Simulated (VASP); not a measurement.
Method: PBE GGA, VASP's PBE PAW potentials (set 64) (plane waves; VASP).

The input files of a VASP run:

### INCAR
```
SYSTEM = CdSe(100) slab
PREC = Normal
ENCUT = 400
EDIFF = 1E-6
NELM = 100
ALGO = Normal
LREAL = .FALSE.
LASPH = .TRUE.
ISMEAR = 0
SIGMA = 0.05
GGA = PE
LMAXMIX = 4
LWAVE = .FALSE.
LCHARG = .FALSE.
NELMIN = 4
LDIPOL = .TRUE.
IDIPOL = 3
DIPOL = 0.5 0.5 0.5
LVHAR = .TRUE.
LORBIT = 11
```

**KPOINTS**
```
Automatic mesh
0
Gamma
3 5 1
0 0 0
```

File POSCAR:
```
CdSe(100) slab
1
    7.1547723670     0.0000000000     0.0000000000
    0.0000000000     4.3949357119     0.0000000000
    0.0000000000     0.0000000000    26.7495482871
Cd Se
6 6
Direct
  0.0484693650   0.0000000000   0.6422529614
  0.4787188254   0.5000000000   0.6231294761
  0.9856794846   0.5000000000   0.5208099963
  0.4856794846   0.0000000000   0.4791900037
  0.9787188254   0.0000000000   0.3768705239
  0.5484693650   0.5000000000   0.3577470386
  0.3864789200   0.0000000000   0.6736680511
  0.8651147669   0.5000000000   0.6169237447
  0.3635386381   0.5000000000   0.5259703514
  0.8635386381   0.0000000000   0.4740296486
  0.3651147669   0.0000000000   0.3830762553
  0.8864789200   0.5000000000   0.3263319489
```

POTCAR, in this order: Cd Se (PBE.64 set). Program: vasp_std. Read from the step before: WAVECAR.

Q: Predict the energy per atom (σ→0), band gap (on the k-mesh).

A: 
| Item | Result |
|---|---|
| energy per atom (σ→0) | -2.668 eV/atom |
| band gap (on the k-mesh) | 1.13 eV |

File OSZICAR:
```
       N       E                     dE             d eps       ncg     rms          rms(c)
DAV:   1    -0.320150176573E+02   -0.32015E+02   -0.12190E-05   744   0.235E-02    0.584E-03
DAV:   2    -0.320150171552E+02    0.50214E-06   -0.18770E-06   624   0.108E-02    0.292E-03
DAV:   3    -0.320150169650E+02    0.19022E-06   -0.66222E-07   576   0.491E-03    0.130E-03
DAV:   4    -0.320150170101E+02   -0.45089E-07   -0.44882E-07   520   0.261E-03
   1 F= -.32015017E+02 E0= -.32015017E+02  d E =-.105324E-13
```

The cell is a thin slab with vacuum, built from CdSe (wurtzite): (100) face.
